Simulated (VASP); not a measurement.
VASP runs on TiN (rock salt) share one base input (PBE GGA, plane waves, VASP's PBE PAW potentials (set 64)) and change the settings named in each case.

INCAR:
```
! general
SYSTEM  = TiN
PREC    = Accurate
ENCUT   = 520   ! plane-wave cut-off (eV)
LREAL   = .FALSE.   ! projection in real space or not
LASPH   = .TRUE.   ! aspherical one-centre terms

! electronic loop
EDIFF   = 1E-6   ! SCF stop (eV)
NELM    = 100   ! most electronic steps
ALGO    = Normal   ! blocked Davidson
LMAXMIX = 4

! smearing
ISMEAR  = 1   ! Methfessel-Paxton
SIGMA   = 0.1   ! width (eV)

! functional
GGA     = PE   ! PBE

! ions
ISIF    = 2

! output
LWAVE   = .FALSE.
LCHARG  = .FALSE.
```

**KPOINTS**
```
K-points
0
G
 13 13 13
```

### POSCAR
```
TiN
1
    0.0000000000     2.1624000000     2.1624000000
    2.1624000000     0.0000000000     2.1624000000
    2.1624000000     2.1624000000     0.0000000000
Ti N
1 1
Direct
  0.0000000000   0.0000000000   0.0000000000
  0.5000000000   0.5000000000   0.5000000000
```

POTCAR, in this order: Ti_sv N (PBE.64 set). Program: vasp_std.

```csv
change,pressure (GPa),electronic steps
base run,-13.11,15
EDIFF = 1E-2,-20.29,10
EDIFF = 1E-3,-12.54,12
EDIFF = 1E-4,-13.53,13
EDIFF = 1E-5,-13.20,14
EDIFF = 1E-8,-13.08,18
```

At EDIFF = 1E-2 the electronic loop stops too early for the stress: the pressure is -20.29 GPa, against -13.08 GPa at 1E-8.

Left out are runs that ran out of time, are held back, or changed the cell or the kind of run, fixed moments of cells without a moment, rows past the twelfth, gaps on odd meshes, pressures of charged cells and columns that move by less than the noise.

The compound is TiN in the rock salt structure. The cell was not relaxed at this level. The electron count is odd and the run is not spin-polarised, which forces a metal.
